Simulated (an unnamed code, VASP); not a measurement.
**Cross-check of CuF between VASP and the unnamed code**

Wanted: the spread between two codes on one cell, functional and k mesh. The cell is generated by rule, not measured, and may not be a known phase. The cell is taken from a series of runs on this material, whose earlier steps may have relaxed or scaled it; both programs get it as it stands.

Method: plane waves, with VASP 6.6.1 beside it; single point at r2SCAN, in the unnamed code.

The structure was built from a prototype and need not be the compound's stable phase.

## Step 1: The structure

Symmetry: Cmme, No. 67, orthorhombic system. Conventional cell: a = 5.477 Å, b = 10.954 Å, c = 2.738 Å, α = 90.00°, β = 90.00°, γ = 90.00°. Nearest to Cu lie 8 F at 2.29 to 2.46 Å. Cu has 8 F at 2.29 to 2.46 Å nearest. F has 8 Cu at 2.29 to 2.46 Å nearest. Farther neighbours and most contacts between anions are not listed.

## Step 2: unnamed code: single point, r2SCAN

The unnamed code runs on its default PAW (the set named soft_2) files.

A single point gives forces, pressure and levels at one fixed geometry, so differences don't come from the geometry; what else differs is listed under the comparison.

input.yaml

```yaml
crystal:
  lattice:
    - [-2.7384665451, 0.0, 0.0]
    - [0.0, 0.0, -5.4769330902]
    - [0.0, -5.4769330902, -2.7384665451]
  atoms:
    - { symbol: Cu, position: [0.0, 0.75, 0.5] }
    - { symbol: Cu, position: [0.0, 0.25, 0.5] }
    - { symbol: Cu, position: [0.0, 0.5, 1.0] }
    - { symbol: Cu, position: [0.0, 1.0, 1.0] }
    - { symbol: F, position: [0.448876498, 0.625, 0.25] }
    - { symbol: F, position: [0.551123502, 0.125, 0.25] }
    - { symbol: F, position: [0.551123502, 0.375, 0.75] }
    - { symbol: F, position: [0.448876498, 0.875, 0.75] }
kpoints:
  mp_grid: { grid: [12, 6, 6] }
hamiltonian:
  xc: r2scan
scf:
  occupations: { method: methfessel_paxton, width: 0.15 }
output:
  forces: true
  stress: true
  eigenvalues: true
```

Started as:

```console
dft run input.yaml --threads 4 --pin off --max-ram 7168MiB --backend cpu --events-out ev --progress --plain --runs-dir out
```

Numbers of over 12 decimals in the logs are rounded to 6 here.

Log:

```text
Engine: dft, aarch64-unknown-linux-gnu
Pseudopotentials: kind: paw
Pseudopotential: Cu, paw, valence charge 19, recommended cutoff 500 eV (meta_gga), Cu.paw
Pseudopotential: F, paw, valence charge 7, recommended cutoff 500 eV (meta_gga), F.paw
Functional definition: r2SCAN
  parameter k0 = 0.174
  parameter k1 = 0.065
  parameter a1 = 4.9479
  exchange = r2scan_x(k0 = k0, k1 = k1, a1 = a1)
  correlation = r2scan_c
Crystal: 8 atoms, lattice volume = 82.145 Å³
Basis set: ecut = 500 eV, 2031 PW (Γ), exchange–correlation on 80×160×180 points (64 copies of the dense FFT grid, shifted against one another)
Bands: 63, of which v1, the nominal top of the filled ones, is band 52 counted from 1 (51 counted from 0)
Symmetry: 8 space group operations
Space group: Cmme (ITA 67), of the structure as read, at distance tolerance 4.3e-5 Å
k-points: 91 of 432
Non-local potential: Cu, projectors of the file, l = 0: 3, l = 1: 2, l = 2: 3, l = 3: 1
Non-local potential: F, projectors of the file, l = 0: 2, l = 1: 2, l = 2: 1
PAW form: soft (Blöchl's): semilocal exchange-correlation on the pseudo side does not see the compensation charge
PAW frozen core: Cu, regenerated for the run's functional (the file was generated under x = pbe(κ = 0.804, μ = 0.219515), c = pbe(β = 0.066725))
PAW frozen core: F, regenerated for the run's functional (the file was generated under x = pbe(κ = 0.804, μ = 0.219515), c = pbe(β = 0.066725))
PAW one-centre angular grid: Cu, 590 points (default); XC on 160 Gauss nodes
PAW one-centre angular grid: F, 302 points (default); XC on 160 Gauss nodes
Initial density: superposition of atomic densities (neutral atoms: chi_scale 0, normalization atom), corrected by the library's trained network
Initial wavefunctions: pseudopotential atomic-orbital guess
Functional: x = r2scan, c = r2scan; τ floored in thin density (d = 2e-4 eV/Å³)
SCF iter   1: F=—  HF=-29759.683056 eV  |F-HF|=—  |Δ(HF+E_count)|=         —  Δρ=4.41e-2  dr2=8.84e-1  dr2_τ=7.68e-2  ethr=1.77e-3  ⟨swp⟩=4.6  Hψ=17865  notcnv=0  defer=25
preconditioner: auto → Resta (q_TF=auto, 2.838 Å⁻¹)  ε∞=7.8  [insulator: Δε(μ)=0.185 eV  Ē_g=13.314 eV  σ=0.150 eV  W_gap=0.56  n_scr=32 (ndim 8)  ℏωp=34.8 eV  f_vac=0.000  D(μ)=6.68/eV (n_scr^D=70)  ε∞_Penn≈7.8]
SCF iter   2: F=—  HF=-29759.640771 eV  |F-HF|=—  |Δ(HF+E_count)|=   4.23e-2  S|Δr|=    0.00e0  Δρ=1.56e-2  dr2=1.02e-1  dr2_τ=1.31e-2  ethr=8.50e-4  ⟨swp⟩=2.0  Hψ=8979  notcnv=0  defer=485
preconditioner: auto → Kerker (q_TF=auto, 2.838 Å⁻¹)  [metal: Δε(μ)=0.009 eV  Ē_g=13.027 eV  σ=0.150 eV  W_gap=0.05  n_scr=32 (ndim 8)  ℏωp=34.8 eV  f_vac=0.000  D(μ)=5.19/eV (n_scr^D=56)]
SCF iter   3: F=—  HF=-29759.578586 eV  |F-HF|=—  |Δ(HF+E_count)|=   6.22e-2  S|Δr|=    0.00e0  Δρ=1.18e-2  dr2=7.05e-2  dr2_τ=1.49e-3  ethr=9.81e-5  ⟨swp⟩=2.0  Hψ=10494  notcnv=0  defer=485
SCF iter   4: F=—  HF=-29759.564712 eV  |F-HF|=—  |Δ(HF+E_count)|=   1.39e-2  S|Δr|=    0.00e0  Δρ=2.96e-3  dr2=5.21e-3  dr2_τ=3.11e-4  ethr=6.77e-5  ⟨swp⟩=1.1  Hψ=6652  notcnv=0  defer=481
SCF iter   5: F=—  HF=-29759.564490 eV  |F-HF|=—  |Δ(HF+E_count)|=   2.21e-4  S|Δr|=    0.00e0  Δρ=1.29e-3  dr2=8.68e-4  dr2_τ=4.80e-5  ethr=5.01e-6  ⟨swp⟩=2.0  Hψ=7214  notcnv=0  defer=481
SCF iter   6: F=—  HF=-29759.565296 eV  |F-HF|=—  |Δ(HF+E_count)|=   8.06e-4  S|Δr|=    0.00e0  Δρ=3.32e-3  dr2=6.96e-3  dr2_τ=4.09e-5  ethr=8.35e-7  ⟨swp⟩=2.0  Hψ=9994  notcnv=0  defer=481  recentre
SCF iter   7: F=—  HF=-29759.564703 eV  |F-HF|=—  |Δ(HF+E_count)|=   5.93e-4  S|Δr|=    0.00e0  Δρ=6.96e-4  dr2=2.90e-4  dr2_τ=1.12e-5  ethr=8.35e-7  ⟨swp⟩=2.0  Hψ=9536  notcnv=0  defer=481
SCF iter   8: F=—  HF=-29759.564732 eV  |F-HF|=—  |Δ(HF+E_count)|=   2.88e-5  S|Δr|=    0.00e0  Δρ=2.25e-4  dr2=3.09e-5  dr2_τ=1.16e-6  ethr=2.79e-7  ⟨swp⟩=1.8  Hψ=7436  notcnv=0  defer=481
SCF iter   9: F=—  HF=-29759.564703 eV  |F-HF|=—  |Δ(HF+E_count)|=   2.88e-5  S|Δr|=    0.00e0  Δρ=4.05e-5  dr2=1.30e-6  dr2_τ=4.43e-8  ethr=2.97e-8  ⟨swp⟩=1.2  Hψ=5428  notcnv=0  defer=481
SCF iter  10: F=-29759.564703 eV  HF=-29759.564703 eV  |F-HF|=2.61e-8  |Δ(HF+E_count)|=   2.01e-7  S|Δr|=    0.00e0  Δρ=1.03e-5  dr2=5.52e-8  dr2_τ=1.39e-9  ethr=9.62e-11  ⟨swp⟩=7.2  Hψ=25586  notcnv=0
SCF 1 converged in 10 iterations: F = -29759.564703 eV  dr2 = 5.52e-8
  greatest PAW one-centre occupation: 1.001 electrons in one spin orbital (limit 2), on the Cu atom at site 3 (counted from 0), in its partial waves of l = 1
SCF converged after 10 iterations
Stability not checked: this state was not tested for a lower state beside it, because cold or Methfessel-Paxton smearing, or corrected tetrahedra, fill the levels in a way that the test cannot read (fill_not_monotonic; see scf.lower_state_search)
Free energy (F): -29759.564703 eV
Harris-Foulkes:  -29759.564703 eV  (|F-HF|=2.61e-8)
Internal energy: -29759.601436 eV  (E = F + TS)
E sigma→0 (E₀):  -29759.573886 eV
Entropy (-TS):   0.036732 eV (4.592 meV/atom)
Fermi energy:    11.331021 eV
--- Per-component energies (eV) ---
  E_band       = -1795.810909
  E_kinetic    = 2034.812085
  E_local      = -19583.388564  (includes V_loc(G=0)·N_el)
  E_nonlocal   = 1976.032090
  E_hartree    = 8528.186233
  E_xc         = -638.008001
  E_vxc        = -937.813214  (∫ρ·V_xc dr)
  E_paw        = -7612.729632  (= ΣΔE_a)
  E_vpaw       = -2406.937526  (= ΣTr[D̂ρ^β])
  E_aug_tail   = 0.005002  (compensation charges beyond the density's cutoff)
  E_vtau       = 65.105690  (kinetic-family band-sum trace: ∫τ·v_τ [+ j·A + Jᵃ·Aᵃ] dr)
  E_ewald      = -14463.180651
  E_core_change = -1.329998  (= ΣΔE_core)
  E_smearing   = 0.036732  (= −TS)
  E_closure    = -0.000000  (closes the sum)
  Σ components = -29759.564703   (vs F -29759.564703, Δ=0.00e0)
--- Forces (eV/Å), atoms counted from 1 ---
  atom   1  Cu     0.00000000     0.00000000     0.00000000
  atom   2  Cu     0.00000000     0.00000000     0.00000000
  atom   3  Cu     0.00000000     0.00000000     0.00000000
  atom   4  Cu    -0.00000000     0.00000000     0.00000000
  atom   5  F      0.12354421     0.00388987     0.00000000
  atom   6  F     -0.12354421     0.00388987     0.00000000
  atom   7  F     -0.12354421    -0.00388987     0.00000000
  atom   8  F      0.12354421    -0.00388987     0.00000000
  max |Σ_I F_I| component: 5.55e-17 eV/Å
--- Stress (GPa, compression-positive) ---
        0.686525       0.000000       0.000000
        0.000000       0.551558       0.000000
        0.000000       0.000000       0.575139
  P = ⅓ Tr σ = 0.6044 GPa (6.044 kbar)
--- Band table (eV; the first three rows and the last of 91) ---
  k-point 0: bands = [... 48 lower, 10.9951, 11.0060, 11.0399, 11.1227, 11.1776, 16.1285, 16.5281, 16.5338, ... 7 higher]
  k-point 1: bands = [... 48 lower, 10.9868, 10.9900, 11.1199, 11.1505, 11.1596, 14.7910, 16.5660, 16.5750, ... 7 higher]
  k-point 2: bands = [... 48 lower, 10.9951, 11.1123, 11.1384, 11.2433, 11.2812, 13.4163, 16.4058, 16.6352, ... 7 higher]
  k-point 90: bands = [... 48 lower, 11.1515, 11.1608, 11.2081, 11.3274, 16.5322, 16.6141, 16.7836, 17.3074, ... 7 higher]
```

Elapsed: 15 s, on 4 threads of Arm Neoverse V1, shared host.

The run ends at a pressure of 0.60 GPa, with forces up to 0.12 eV/Å.

## Step 3: VASP: single point, r2SCAN

The same cell, functional, mesh and smearing now go to VASP, with its own data sets and cutoff.

Lines of VASP's logs that name or quote its potential files are left out.

INCAR

```
SYSTEM = CuF
PREC = Accurate
ENCUT = 660
EDIFF = 1E-06
NELM = 120
ISMEAR = 1
SIGMA = 0.15
LREAL = .FALSE.
ALGO = Normal
METAGGA = R2SCAN
LASPH = .TRUE.
NBANDS = 44
LORBIT = 11
LWAVE = .FALSE.
LCHARG = .FALSE.
ISIF = 2
GGA_COMPAT = .FALSE.
LMIXTAU = .TRUE.
KPAR = 2
```

POSCAR

```
CuF
1.0
   -2.7384665451      0.0000000000      0.0000000000
    0.0000000000      0.0000000000     -5.4769330902
    0.0000000000     -5.4769330902     -2.7384665451
Cu F
4 4
Direct
    0.0000000000      0.7500000000      0.5000000000
    0.0000000000      0.2500000000      0.5000000000
    0.0000000000      0.5000000000      0.0000000000
    0.0000000000      0.0000000000      0.0000000000
    0.4488764980      0.6250000000      0.2500000000
    0.5511235020      0.1250000000      0.2500000000
    0.5511235020      0.3750000000      0.7500000000
    0.4488764980      0.8750000000      0.7500000000
```

KPOINTS

```
Automatic mesh
0
Gamma
12 6 6
0 0 0
```

Potentials, in the order of the species: Cu and F (PBE family, release 64).

Started as:

```console
mpirun -np 2 vasp_std
```

Log:

```text
[banner, memory and clock lines left out]
running    2 mpi-ranks, on    1 nodes
 distrk:  each k-point on    1 cores,    2 groups
 distr:  one band on    1 cores,    1 groups

 POSCAR found type information on POSCAR CuF
 POSCAR found :  2 types and       8 ions
|                                                                             |
|               ----> ADVICE to this user running VASP <----                  |
|                                                                             |
|     You enforced a specific xc type in the INCAR file but a different       |
|     [... a line on the potential file left out ...]
|     I HOPE YOU KNOW WHAT YOU ARE DOING!                                     |
|                                                                             |

 LDA part: xc-table for (None), standard interpolation
 POSCAR, INCAR and KPOINTS ok, starting setup
 FFT: planning ... GRIDC
 FFT: planning ... GRID_SOFT
 FFT: planning ... GRID
 WAVECAR not read
 entering main loop
       N       E                     dE             d eps       ncg     rms          rms(c)
DAV:   1     0.985705974350E+03    0.98571E+03   -0.39996E+04  8288   0.322E+03
DAV:   2     0.133661621345E+03   -0.85204E+03   -0.81258E+03  8040   0.672E+02
DAV:   3    -0.652486333204E+02   -0.19891E+03   -0.19121E+03  9700   0.320E+02
DAV:   4    -0.821821395400E+02   -0.16934E+02   -0.16453E+02 12260   0.101E+02
DAV:   5    -0.824406563295E+02   -0.25852E+00   -0.25731E+00 11960   0.160E+01    0.127E+01
DAV:   6    -0.702841759674E+02    0.12156E+02   -0.43293E+01 11528   0.978E+01    0.117E+01
DAV:   7    -0.608602117538E+02    0.94240E+01   -0.80742E+00 10740   0.553E+01    0.444E+00
DAV:   8    -0.623506449236E+02   -0.14904E+01   -0.24828E+00 11728   0.233E+01    0.113E+00
DAV:   9    -0.625528865400E+02   -0.20224E+00   -0.86420E-01 10812   0.141E+01    0.208E+00
DAV:  10    -0.626095803438E+02   -0.56694E-01   -0.13706E-01 11000   0.907E+00    0.124E+00
DAV:  11    -0.630290840633E+02   -0.41950E+00   -0.61241E-01 10544   0.936E+00    0.855E-01
DAV:  12    -0.630318586291E+02   -0.27746E-02   -0.29640E-02 12028   0.226E+00    0.590E-01
DAV:  13    -0.630390153265E+02   -0.71567E-02   -0.13643E-02 11548   0.137E+00    0.250E-01
DAV:  14    -0.630346697247E+02    0.43456E-02   -0.33482E-03  9952   0.527E-01    0.182E-01
DAV:  15    -0.630383747982E+02   -0.37051E-02   -0.23758E-03 11336   0.651E-01    0.711E-02
DAV:  16    -0.630384194174E+02   -0.44619E-04   -0.47481E-04 11404   0.249E-01    0.231E-02
DAV:  17    -0.630383939945E+02    0.25423E-04   -0.52313E-05  9808   0.122E-01    0.152E-02
DAV:  18    -0.630384142215E+02   -0.20227E-04   -0.12650E-05 10776   0.391E-02    0.912E-03
DAV:  19    -0.630384159004E+02   -0.16789E-05   -0.65866E-06  7948   0.448E-02    0.407E-03
DAV:  20    -0.630384135370E+02    0.23634E-05   -0.15426E-06  4740   0.239E-02    0.139E-03
DAV:  21    -0.630384139568E+02   -0.41982E-06   -0.99310E-07  4780   0.998E-03
   1 F= -.63038414E+02 E0= -.63050463E+02  d E =0.361486E-01
```

OUTCAR, selected parts (step 3):

```text
ion  position               nearest neighbor table
   1  0.000  0.750  0.500-   5 2.29   6 2.29   7 2.29   8 2.29   2 2.74   3 2.74   4 2.74   2 2.74

  LATTYP: Found a base centered orthorhombic cell.
 ALAT       =     5.4769330902
 B/A-ratio  =     2.0000000000
 C/A-ratio  =     0.5000000000

 Subroutine GETGRP returns: Found  8 space group operations
 (whereof  4 operations were pure point group operations)

The static configuration has the point symmetry C_2h.
 The point group associated with its full space group is D_2h.

 Found     91 irreducible k-points:

   k-points           NKPTS =     91   k-points in BZ     NKDIM =     91   number of bands    NBANDS=     44

   dimension x,y,z NGX =    24 NGY =   48 NGZ =   54
   dimension x,y,z NGXF=    48 NGYF=   96 NGZF=  108

   ENCUT  =  660.0 eV  48.51 Ry    6.96 a.u.   5.74 11.47 12.83*2*pi/ulx,y,z

   NELECT =      72.0000    total number of electrons

 k-points in reciprocal lattice and weights: Automatic mesh
   0.00000000  0.00000000  0.00000000       0.002
   0.08333333  0.00000000  0.00000000       0.005
   0.16666667  0.00000000  0.00000000       0.005
   0.25000000  0.00000000  0.00000000       0.005
   0.33333333  0.00000000  0.00000000       0.005
   0.41666667  0.00000000  0.00000000       0.005
   0.50000000  0.00000000  0.00000000       0.002
   0.00000000  0.16666667  0.00000000       0.009
   0.08333333  0.16666667  0.00000000       0.019
[...]
0.41666667  0.00000000  0.50000000       0.005
   0.50000000  0.00000000  0.50000000       0.002

 average (electrostatic) potential at core
       1 -69.9134       2 -69.9134       3 -69.9124       4 -69.9124       5 -79.5514
       6 -79.5514       7 -79.5514       8 -79.5514

 E-fermi :   4.8941

 k-point     1 :       0.0000    0.0000    0.0000
  band No.  band energies     occupation
    ...
     33       4.5556      2.00639
     34       4.5676      2.00866
     35       4.6007      2.01838
     36       4.6805      2.06170
     37       4.7358      2.05996
     38       9.6560      0.00000
     39      10.0620      0.00000
     40      10.0680      0.00000
     41      10.1969      0.00000
     42      11.7217      0.00000
    ...

 k-point     2 :       0.0833    0.0000    0.0000
  band No.  band energies     occupation
    ...
     33       4.5769      2.01084
     34       4.5952      2.01637
     35       4.6171      2.02538
     36       4.6284      2.03111
     37       4.7155      2.07055
     38       9.9559      0.00000
     39      10.0744      0.00000
     40      10.0801      0.00000
     41      10.1726      0.00000
     42      11.8260      0.00000
    ...

 k-point     3 :       0.1667    0.0000    0.0000
  band No.  band energies     occupation
    ...
     33       4.5812      2.01198
     34       4.6537      2.04588
     35       4.6932      2.06745
     36       4.6937      2.06764
     37       4.7474      2.04550
     38      10.1194      0.00000
     39      10.1200      0.00000
     40      10.1252      0.00000
     41      10.7333      0.00000
     42      12.1053      0.00000
    ...

  Total        0.2490122      0.1763448      0.1918248      0.0000000      0.0000000     -0.0000000
  in kB        4.8567855      3.4394648      3.7413896      0.0000000      0.0000000     -0.0000000
  external PRESSURE =       4.0125466 kB  Pullay stress =       0.0000000 kB

  energy-cutoff  :      660.00
  volume of cell :       82.15
      direct lattice vectors                 reciprocal lattice vectors
    -2.738466545  0.000000000  0.000000000    -0.365167872  0.000000000  0.000000000
     0.000000000  0.000000000 -5.476933090     0.000000000  0.091291968 -0.182583936
     0.000000000 -5.476933090 -2.738466545     0.000000000 -0.182583936  0.000000000

 POSITION                                       TOTAL-FORCE (eV/Angst)
 -----------------------------------------------------------------------------------
      0.00000     -2.73847     -5.47693        -0.000000      0.000000      0.000000
      0.00000     -2.73847     -2.73847        -0.000000      0.000000      0.000000
      0.00000      0.00000     -2.73847        -0.000000      0.000000     -0.000000
      0.00000      0.00000      0.00000        -0.000000      0.000000      0.000000
     -1.22923     -1.36923     -4.10770         0.111937      0.004097      0.000000
     -1.50923     -1.36923     -1.36923        -0.111937      0.004097      0.000000
     -1.50923     -4.10770     -4.10770        -0.111937     -0.004097      0.000000
     -1.22923     -4.10770     -6.84617         0.111937     -0.004097      0.000000
 -----------------------------------------------------------------------------------
    total drift:                               -0.000000     -0.000000     -0.000000

  FREE ENERGIE OF THE ION-ELECTRON SYSTEM (eV)
  ---------------------------------------------------
  free  energy   TOTEN  =       -63.0384139568 eV

  energy  without entropy=      -63.0745625186  energy(sigma->0) =      -63.05046348

 total charge
# of ion       s       p       d       tot
------------------------------------------
    1        0.199   0.154   9.453   9.807
    2        0.199   0.154   9.453   9.807
    3        0.201   0.153   9.453   9.807
    4        0.201   0.153   9.453   9.807
    5        1.748   4.319   0.000   6.068
    6        1.748   4.319   0.000   6.068
    7        1.748   4.319   0.000   6.068
    8        1.748   4.319   0.000   6.068
--------------------------------------------------
tot          7.794  17.892  37.813  63.499

[... 3 further parts left out ...]
```

This run has no spin polarisation, although Cu can carry a moment. The PAW data sets were made with PBE, which is usual practice but a small mismatch for other functionals. Oxides and halides of Cu are often magnetic insulators, and a metal at this level, without U or exact exchange, may be an artefact.

## Step 4: Side by side

Known differences besides the PAW data sets themselves: VASP keeps PBE cores, the unnamed code makes them for the functional; the data sets differ in valence electrons: 104 a cell in the unnamed code, 72 in VASP; the data sets hold 104 valence electrons in the unnamed code (default PAW (the set named soft_2) files) and 72 in VASP; the cutoff is 500 eV in the unnamed code and 660 eV in VASP. Total energies have different zeros and are not compared.

The two programs side by side:

```
      quantity  unnamed  VASP  difference
pressure (GPa)    0.60  0.40       +0.20
```

Forces (eV/Å; atoms numbered as in POSCAR):

```
atom        unnamed x, y, z           VASP x, y, z
 Cu1    0.000, 0.000, 0.000    0.000, 0.000, 0.000
 Cu2    0.000, 0.000, 0.000    0.000, 0.000, 0.000
 Cu3    0.000, 0.000, 0.000    0.000, 0.000, 0.000
 Cu4    0.000, 0.000, 0.000    0.000, 0.000, 0.000
  F5    0.124, 0.004, 0.000    0.112, 0.004, 0.000
  F6   -0.124, 0.004, 0.000   -0.112, 0.004, 0.000
  F7  -0.124, -0.004, 0.000  -0.112, -0.004, 0.000
  F8   0.124, -0.004, 0.000   0.112, -0.004, 0.000
```

The forces differ by 4.7 meV/Å r.m.s., which is 10.4 % of the r.m.s. force of 0.05 eV/Å (both taken over all components).

(Part 1 of 2 ends here.)

[Lines on the potential files, build, host, timing and source positions are cut from VASP's logs without a mark.]

[Logs are printed without paths, hosts, clocks, repeated set-up lines and the standing remarks that a program may print on its own settings, such as how far it seeks lower states.]

[Hosts, paths, dates, database ids (printed as entryN), source tags and the programs' standing remarks are cut or masked in the printed files.]
